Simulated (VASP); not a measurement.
Calculation: vdW-DF2, VASP's PBE PAW potentials (set 64) (plane waves; VASP).

A VASP calculation is set up with these files.

File POSCAR:
```
MoSe2
1
    1.7227988322    -2.9839755899     0.0000000000
    1.7227988322     2.9839755899     0.0000000000
   -0.0000000000    -0.0000000000    13.6616280186
Mo Se
2 4
Direct
  0.3333330000   0.6666670000   0.2500000000
  0.6666670000   0.3333330000   0.7500000000
  0.3333330000   0.6666670000   0.8742304125
  0.6666670000   0.3333330000   0.3742304125
  0.6666670000   0.3333330000   0.1257695875
  0.3333330000   0.6666670000   0.6257695875
```

File KPOINTS:
```
Automatic mesh
0
G
  7 7 2
```

INCAR:
```
SYSTEM = MoSe2
PREC = Accurate; ENCUT = 520; LREAL = .FALSE.
LASPH = .TRUE.
EDIFF = 1E-6; NELM = 100; ALGO = Normal
LMAXMIX = 4
ISMEAR = 0; SIGMA = 0.05
GGA = ML; LUSE_VDW = .TRUE.; AGGAC = 0.0
ZAB_VDW = -1.8867
IBRION = 2; NSW = 60; ISIF = 3
EDIFFG = -0.02
LWAVE = .FALSE.; LCHARG = .FALSE.
```

POTCAR, in this order: Mo_sv Se (PBE.64 set). Program: vasp_std.

### Question
What does the run give for the energy per atom (σ→0), volume per atom?

### Answer

```json
{
 "energy per atom (σ→0)": "-3.894 eV/atom",
 "volume_per_atom": "23.46 Å^3/atom"
}
```

OSZICAR:
```
...
DAV:   1    -0.233657854323E+02   -0.22941E-02   -0.61871E-02  1027   0.181E+00    0.348E-01
DAV:   2    -0.233642295201E+02    0.15559E-02   -0.10943E-02  1205   0.647E-01    0.131E-01
DAV:   3    -0.233637709780E+02    0.45854E-03   -0.37550E-03  1305   0.237E-01    0.812E-02
DAV:   4    -0.233636325162E+02    0.13846E-03   -0.80829E-04  1307   0.157E-01    0.297E-02
DAV:   5    -0.233636295107E+02    0.30055E-05   -0.37920E-05  1323   0.356E-02    0.228E-02
DAV:   6    -0.233636259448E+02    0.35659E-05   -0.98968E-06  1126   0.157E-02    0.315E-03
DAV:   7    -0.233636261092E+02   -0.16442E-06   -0.10436E-06   727   0.671E-03
   2 F= -.23363626E+02 E0= -.23363626E+02  d E =-.134378E-03
```

The compound is MoSe2 in the 2H layered structure. This run relaxes it. Symmetry was kept, so distortions that lower it aren't found. The start is the result of an earlier pass.
